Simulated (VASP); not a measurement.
**Cu5C2: single point with PBE+TS**

Slab: Cu5C2, a slab with vacuum.

```
Cu C
1.0
     2.55600    0.00000    0.00000
    -1.27800    2.21356    0.00000
     0.00000    0.00000   24.94800
Cu C
5 2
Direct
  0.00000 0.00000 0.26054
  0.33333 0.66667 0.34420
  0.66667 0.33333 0.42785
  0.00000 0.00000 0.51150
  0.33333 0.66667 0.59516
  0.33333 0.66667 0.73946
  0.66667 0.33333 0.73946
```

The cell was built by a generator and needn't be a form met in nature.

- Program: VASP 6.6.1
- Task: single point
- Functional: PBE
- Dispersion: TS
- Potentials or basis: VASP PAW PBE potentials, release 64 (Cu, C)
- Cutoff: 520 eV
- k mesh: 12 × 12 × 1
- Occupations: fermi-dirac, width 0.05 eV
- Spin: no spin polarisation
- Further INCAR settings: ALGO = Normal; EDIFF = 1e-06; NBANDS = 40

```yaml
Largest_force: 0.169 eV/Å
Band_gap_on_the_k_mesh: none (metal or under the smearing width)
Hirshfeld_charges: Cu -0.01, +0.01, -0.00; C -0.00 e
Dispersion_energy_per_atom: -0.350 eV
```

Forces in eV/Å, atoms in the order of the input:
```
Cu   0.000  0.000  0.169
Cu   0.000  0.000  0.167
Cu   0.000  0.000  0.007
Cu   0.000  0.000 -0.140
Cu   0.000  0.000 -0.102
C    0.000  0.000 -0.051
C    0.000  0.000 -0.050
```

Levels at points of the mesh, in eV from the Fermi level:
| k point | band 30 | band 31 | band 32 | band 33 | band 34 | band 35 |
| --- | --- | --- | --- | --- | --- | --- |
| (0.00, 0.00, 0.00) | -1.68 | -1.68 | -1.58 | -1.58 | -0.93 | -0.22 |
| (0.50, 0.00, 0.00) | -0.34 | 0.51 | 1.08 | 1.39 | 1.55 | 1.72 |

Run time: 110 s on 1 thread of Intel(R) Xeon(R) 6975P-C (Granite Rapids), on a shared host, peak memory 0.3 GiB.

Caveat: atom-pairwise D2, TS and ULG terms overbind metals.
